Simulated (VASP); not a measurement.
# TiAs (Cmmm) in VASP: notebook

TiAs is run at these levels: PBE; tasks: single point.

All numbers are computed with VASP 6.6.1; they aren't measurements. Logs are shortened: lines on timing, memory, paths and dates and some standing lists are left out, and cuts for length are marked.

## 1. The cell of the first run

Symmetry: Cmmm, No. 65, orthorhombic system. The conventional cell has a = 3.678 Å, b = 4.889 Å, c = 3.566 Å, α = 90.00°, β = 90.00°, γ = 90.00°. Within 3.4 Å of Ti (site symmetry mmm) lie 8 As at 2.56 to 3.03 Å and 4 Ti at 3.06 Å. Within 3.4 Å of As (site symmetry mmm) lie 8 Ti at 2.56 to 3.03 Å and 4 As at 3.06 Å.

## 2. Single point, PBE

The input, INCAR:

```
SYSTEM = TiAs
PREC = Accurate ; ENCUT = 500
EDIFF = 1E-6 ; ISMEAR = -1
SIGMA = 0.05 ; LREAL = .FALSE.
LASPH = .TRUE. ; NELM = 120
ALGO = Normal ; ISIF = 2
LWAVE = .FALSE. ; LCHARG = .TRUE.
GGA = PE ; LELF = .TRUE.
LVHAR = .TRUE. ; NBANDS = 16
GGA_COMPAT = .FALSE.
```

The input, KPOINTS:

```
Automatic mesh
0
G
  9 9 8
  0 0 0
```

The input, POSCAR:

```
TiAs
1.0
    1.8389688294     -2.4442510647      0.0000000000
    1.8389688294      2.4442510647      0.0000000000
    0.0000000000      0.0000000000      3.5656891605
Ti As
1 1
Direct
    0.0000000000      0.0000000000      0.0000000000
    0.5000000000      0.5000000000      0.5000000000
```

Potentials or basis: VASP PAW PBE potentials, release 64 (Ti_sv, As).

Launch:

```
cat potpaw_PBE.64/Ti_sv/POTCAR potpaw_PBE.64/As/POTCAR > POTCAR
mpirun -np 1 vasp_std > vasp.out
```

OUTCAR:

```text
SYSTEM = TiAs
   PREC = Accurate
   ENCUT = 500
   EDIFF = 1E-6
   ISMEAR = -1
   LREAL = .FALSE.
   LASPH = .TRUE.
   NELM = 120
   ISIF = 2
   GGA = PE

 ion  position               nearest neighbor table
   1  0.000  0.000  0.000-   2 2.56   2 2.56   2 2.56   2 2.56
   2  0.500  0.500  0.500-   1 2.56   1 2.56   1 2.56   1 2.56

  LATTYP: Found a base centered orthorhombic cell.
 ALAT       =     3.6779376588
 B/A-ratio  =     1.3291421941
 C/A-ratio  =     0.9694805870

  Lattice vectors:

 A1 = (   1.8389688294,  -2.4442510647,   0.0000000000)
 A2 = (   1.8389688294,   2.4442510647,   0.0000000000)
 A3 = (   0.0000000000,   0.0000000000,   3.5656891605)

Analysis of symmetry for initial positions (statically):
=====================================================================
 Subroutine PRICEL returns:
 Original cell was already a primitive cell.

 Routine SETGRP: Setting up the symmetry group for a
 base centered orthorhombic supercell.

 Subroutine GETGRP returns: Found  8 space group operations
 (whereof  8 operations were pure point group operations)
 out of a pool of  8 trial point group operations.

The static configuration has the point symmetry D_2h.

Analysis of symmetry for dynamics (positions and initial velocities):
=====================================================================
 Subroutine PRICEL returns:
 Original cell was already a primitive cell.

 Routine SETGRP: Setting up the symmetry group for a
 base centered orthorhombic supercell.

 Subroutine GETGRP returns: Found  8 space group operations
 (whereof  8 operations were pure point group operations)
 out of a pool of  8 trial point group operations.

The dynamic configuration has the point symmetry D_2h.

 Subroutine INISYM returns: Found  8 space group operations
 (whereof  8 operations are pure point group operations),
 and found     1 'primitive' translations

----------------------------------------------------------------------------------------

                                     Primitive cell

  volume of cell :      32.0548

  direct lattice vectors                    reciprocal lattice vectors
     1.838968829 -2.444251065  0.000000000     0.271891504 -0.204561637  0.000000000
     1.838968829  2.444251065  0.000000000     0.271891504  0.204561637  0.000000000
     0.000000000  0.000000000  3.565689160     0.000000000  0.000000000  0.280450694

  length of vectors
     3.058785645  3.058785645  3.565689160     0.340250574  0.340250574  0.280450694

  position of ions in fractional coordinates (direct lattice)
     0.000000000  0.000000000  0.000000000
     0.500000000  0.500000000  0.500000000

  ion indices of the primitive-cell ions
   primitive index   ion index
                 1           1
                 2           2

----------------------------------------------------------------------------------------

 KPOINTS: Automatic mesh

Automatic generation of k-mesh.
 Grid dimensions read from file:
 generate k-points for:    9    9    8

 Generating k-lattice:

  Cartesian coordinates                     Fractional coordinates (reciprocal lattice)
     0.030210167 -0.022729071  0.000000000     0.111111111  0.000000000  0.000000000
     0.030210167  0.022729071  0.000000000     0.000000000  0.111111111  0.000000000
     0.000000000  0.000000000  0.035056337     0.000000000  0.000000000  0.125000000

  Length of vectors
     0.037805619  0.037805619  0.035056337

  Shift w.r.t. Gamma in fractional coordinates (k-lattice)
     0.000000000  0.000000000  0.000000000

 Subroutine IBZKPT returns following result:
 ===========================================

 Found    125 irreducible k-points:

 Following reciprocal coordinates:
            Coordinates               Weight
  0.000000  0.000000  0.000000      1.000000
  0.111111  0.000000  0.000000      4.000000
  0.222222 -0.000000  0.000000      4.000000
  0.333333  0.000000  0.000000      4.000000
  0.444444 -0.000000  0.000000      4.000000
  0.111111  0.111111  0.000000      2.000000
[... 16 lines left out ...]
 -0.333333  0.333333  0.000000      2.000000
  0.444444  0.444444  0.000000      2.000000
 [... further k-points ...]
   k-points           NKPTS =    125   k-points in BZ     NKDIM =    125   number of bands    NBANDS=     16
   number of dos      NEDOS =    301   number of ions     NIONS =      2
   total plane-waves  NPLWV =  16128
   dimension x,y,z NGX =    24 NGY =   24 NGZ =   28
   dimension x,y,z NGXF=    48 NGYF=   48 NGZF=   56
   ions per type =               1   1
   NGX,Y,Z   is equivalent  to a cutoff of  13.04, 13.04, 13.05 a.u.
   NGXF,Y,Z  is equivalent  to a cutoff of  26.09, 26.09, 26.11 a.u.
 SYSTEM =  TiAs
   PREC   = accura    normal or accurate (medium, high low for compatibility)
   ISTART =      0    job   : 0-new  1-cont  2-samecut
   ICHARG =      2    charge: 1-file 2-atom 10-const
   ISPIN  =      1    spin polarized calculation?
   LNONCOLLINEAR =      F non collinear calculations
   LSORBIT =      F    spin-orbit coupling
   LASPH  =      T    aspherical Exc in radial PAW
   ENCUT  =  500.0 eV  36.75 Ry    6.06 a.u.   5.58  5.58  6.50*2*pi/ulx,y,z
   NELM   =    120;   NELMIN=  2; NELMDL= -5     # of ELM steps
   EDIFF  = 0.1E-05   stopping-criterion for ELM
   LREAL  =      F    real-space projection
   EDIFFG = 0.1E-04   stopping-criterion for IOM
   NSW    =      0    number of steps for IOM
   IBRION =     -1    ionic relax: 0-MD 1-quasi-New 2-CG
   NFREE  =      0    steps in history (QN), initial steepest desc. (CG)
   ISIF   =      2    stress and relaxation
   ISYM   =      2    0-nonsym 1-usesym 2-fastsym
   POTIM  = 0.5000    time-step for ionic-motion
   TEBEG  =    0.0;   TEEND  =   0.0 temperature during run
   PSTRESS=    0.0 pullay stress
   NELECT =      17.0000    total number of electrons
   NUPDOWN=      -1.0000    fix difference up-down
   EMIN   =  10.00;   EMAX   =-10.00  energy-range for DOS
   EFERMI =   0.00;   METHOD = LEGACY
   ISMEAR =    -1;   SIGMA  =   0.05  broadening in eV -4-tet -1-fermi 0-gaus
   EFERMI_NEDOS =   21; number of points for ismear=-14 and -15
   IALGO  =     38    algorithm
   IMIX   =      4    mixing-type and parameters
     AMIX     =   0.40;   BMIX     =  1.00
     AMIX_MAG =   1.60;   BMIX_MAG =  1.00
  volume/ion in A,a.u.               =      16.03       108.16
  Fermi-wavevector in a.u.,A,eV,Ry     =   1.325134  2.504141 23.891573  1.755981
  Thomas-Fermi vector in A             =   2.454618
   LORBIT       =      0    0 simple, 1 ext, 2 COOP (PROOUT), +10 PAW based schemes
   GGA     = PE    functional components
   LHFCALC =     F    Hartree Fock is set to
   AEXX    =    0.0000 exact exchange contribution
   IVDW    =     0    specifies the selected vdW correction
   LEPSILON=     F    determine dielectric tensor
   LRPA    =     F    only Hartree local field effects (RPA)
 non-spin polarized calculation
  energy-cutoff  :      500.00
  volume of cell :       32.05
 maximum number of plane-waves:       837
   NGX = 11   NGY = 11   NGZ = 13

 number of electron      17.0000002 magnetization

 Free energy of the ion-electron system (eV)
  ---------------------------------------------------
  ext. energy  EPLUGINS =         0.00000000
  ---------------------------------------------------
  free energy    TOTEN  =       -13.70058287 eV

  energy without entropy =      -13.68790625  energy(sigma->0) =      -13.69424456

 E-fermi :   9.2036     XC(G=0): -11.6706

 val. band max:        9.1955716626   @ k =   0.0000   0.0000   0.2500
 cond. band min:       9.2037401690   @ k =   0.4444   0.3333   0.5000
 fundamental gap:      0.0081685064
 Fermi energy:         9.2035938563

 k-point     1 :       0.0000    0.0000    0.0000
  band No.  band energies     occupation
      1     -48.0375      2.00000
      2     -24.4185      2.00000
      3     -24.2499      2.00000
      4     -24.0638      2.00000
      5      -4.8473      2.00000
      6       7.0236      2.00000
[... 8 lines left out ...]
     15      18.6344      0.00000
     16      19.0397      0.00000

 k-point     2 :       0.1111    0.0000    0.0000
  band No.  band energies     occupation
      1     -48.0345      2.00000
      2     -24.4144      2.00000
      3     -24.2648      2.00000
      4     -24.0786      2.00000
      5      -4.6482      2.00000
      6       7.0036      2.00000
[... 8 lines left out ...]
     15      18.5245      0.00000
     16      19.9006      0.00000

 k-point     3 :       0.2222   -0.0000    0.0000
  band No.  band energies     occupation
      1     -48.0271      2.00000
      2     -24.4041      2.00000
      3     -24.3124      2.00000
      4     -24.1056      2.00000
      5      -4.0739      2.00000
      6       5.7343      2.00000
[... 8 lines left out ...]
     15      17.6798      0.00000
     16      20.7817      0.00000

 k-point     4 :       0.3333    0.0000    0.0000
  band No.  band energies     occupation
      1     -48.0185      2.00000
      2     -24.3923      2.00000
      3     -24.3790      2.00000
      4     -24.1229      2.00000
      5      -3.2173      2.00000
      6       3.7189      2.00000
[... 8 lines left out ...]
     15      16.5147      0.00000
     16      18.5611      0.00000

 k-point     5 :       0.4444   -0.0000    0.0000
  band No.  band energies     occupation
      1     -48.0130      2.00000
      2     -24.4263      2.00000
      3     -24.3846      2.00000
      4     -24.1297      2.00000
      5      -2.3909      2.00000
      6       2.2462      2.00000
[... 8 lines left out ...]
     15      15.5194      0.00000
     16      16.6806      0.00000

 k-point     6 :       0.1111    0.1111    0.0000
  band No.  band energies     occupation
      1     -48.0312      2.00000
      2     -24.4088      2.00000
      3     -24.2860      2.00000
      4     -24.0948      2.00000
      5      -4.3400      2.00000
      6       6.5817      2.00000
[... 8 lines left out ...]
     15      19.4086      0.00000
     16      20.2125      0.00000

 k-point     7 :       0.2222    0.1111    0.0000
  band No.  band energies     occupation
      1     -48.0236      2.00000
      2     -24.3981      2.00000
      3     -24.3296      2.00000
      4     -24.1274      2.00000
      5      -3.6847      2.00000
      6       5.2845      2.00000
[... 8 lines left out ...]
     15      19.3031      0.00000
     16      20.4661      0.00000

 k-point     8 :       0.3333    0.1111    0.0000
  band No.  band energies     occupation
      1     -48.0153      2.00000
      2     -24.3874      2.00000
      3     -24.3863      2.00000
      4     -24.1492      2.00000
      5      -2.8139      2.00000
      6       3.4132      2.00000
[... 8 lines left out ...]
     15      18.1690      0.00000
     16      18.4612      0.00000

 k-point     9 :       0.4444    0.1111    0.0000
  band No.  band energies     occupation
      1     -48.0103      2.00000
      2     -24.4238      2.00000
      3     -24.3817      2.00000
      4     -24.1563      2.00000
      5      -2.1578      2.00000
      6       2.2662      2.00000
[... 8 lines left out ...]
     15      16.7227      0.00000
     16      17.4679      0.00000
[... 172 lines left out ...]
 k-point    19 :      -0.2222    0.2222    0.0000
  band No.  band energies     occupation
      1     -48.0186      2.00000
      2     -24.3971      2.00000
      3     -24.3056      2.00000
      4     -24.1799      2.00000
      5      -3.7731      2.00000
      6       6.5711      2.00000
[... 8 lines left out ...]
     15      17.7387      0.00000
     16      20.5981      0.00000

 k-point    20 :       0.3333    0.3333    0.0000
  band No.  band energies     occupation
      1     -48.0013      2.00000
      2     -24.3869      2.00000
      3     -24.3732      2.00000
      4     -24.2678      2.00000
      5      -1.6427      2.00000
      6       3.9498      2.00000
[... 8 lines left out ...]
     15      18.4943      0.00000
     16      19.1000      0.00000

 k-point    21 :       0.4444    0.3333    0.0000
  band No.  band energies     occupation
      1     -47.9971      2.00000
      2     -24.3933      2.00000
      3     -24.3705      2.00000
      4     -24.2909      2.00000
      5      -1.4994      2.00000
      6       3.5464      2.00000
[... 8 lines left out ...]
     15      17.2263      0.00000
     16      18.9833      0.00000

 k-point    22 :      -0.4444    0.3333    0.0000
  band No.  band energies     occupation
      1     -47.9978      2.00000
      2     -24.3805      2.00000
      3     -24.3731      2.00000
      4     -24.2910      2.00000
      5      -1.9621      2.00000
      6       3.9778      2.00000
[... 8 lines left out ...]
     15      17.0398      0.00000
     16      19.9388      0.00000

 k-point    23 :      -0.3333    0.3333    0.0000
  band No.  band energies     occupation
      1     -48.0031      2.00000
      2     -24.3798      2.00000
      3     -24.3507      2.00000
      4     -24.2718      2.00000
      5      -2.6193      2.00000
      6       4.8778      2.00000
[... 8 lines left out ...]
     15      17.1803      0.00000
     16      19.9496      0.00000

 k-point    24 :       0.4444    0.4444    0.0000
  band No.  band energies     occupation
      1     -47.9927      2.00000
      2     -24.3856      2.00000
      3     -24.3675      2.00000
      4     -24.3297      2.00000
      5      -1.3467      2.00000
      6       3.5094      2.00000
[... 8 lines left out ...]
     15      17.1803      0.00000
     16      19.4905      0.00000

 [... further k-points ...]
[... 5 lines left out ...]
  --------------------------------------------------------------------------------------
  -------------------------------------------------------------------------------------
  Total        0.7319949      0.9995328      0.6547427     -0.0000000      0.0000000      0.0000000
  in kB       36.5868469     49.9590258     32.7255984     -0.0000000      0.0000000      0.0000000
  external PRESSURE =      39.7571570 kB  Pullay stress =       0.0000000 kB

 VOLUME and BASIS-vectors are now :
 -----------------------------------------------------------------------------
  energy-cutoff  :      500.00
  volume of cell :       32.05
      direct lattice vectors                 reciprocal lattice vectors
     1.838968829 -2.444251065  0.000000000     0.271891504 -0.204561637  0.000000000
     1.838968829  2.444251065  0.000000000     0.271891504  0.204561637  0.000000000
     0.000000000  0.000000000  3.565689160     0.000000000  0.000000000  0.280450694

 POSITION                                       TOTAL-FORCE (eV/Angst)
 -----------------------------------------------------------------------------------
      0.00000      0.00000      0.00000        -0.000000      0.000000      0.000000
      1.83897      0.00000      1.78284         0.000000      0.000000      0.000000
 -----------------------------------------------------------------------------------
    total drift:                                0.000000     -0.000000      0.000000

  FREE ENERGIE OF THE ION-ELECTRON SYSTEM (eV)
  ---------------------------------------------------
  free  energy   TOTEN  =       -13.7005828689 eV

  energy  without entropy=      -13.6879062462  energy(sigma->0) =      -13.69424456
```

Wall time 29 s (1 thread of Intel Xeon (Emerald Rapids), shared host); peak memory 0.19 GiB.

What came out:

| Property | Result |
| --- | --- |
| Free energy | -13.7006 eV |
| Pressure | 4.0 GPa |
| Band gap on the k mesh | zero (an odd number of electrons rules out a gap without spin polarisation) |

Stress tensor (GPa, compression positive):
```
3.66 0.00 0.00
0.00 5.00 0.00
0.00 0.00 3.27
```

Caveat: the cell stands under pressure; an odd number of electrons without spin polarisation forces a metal; a magnetic or distorted state may lie lower.

(Part 1 of 2 ends here.)
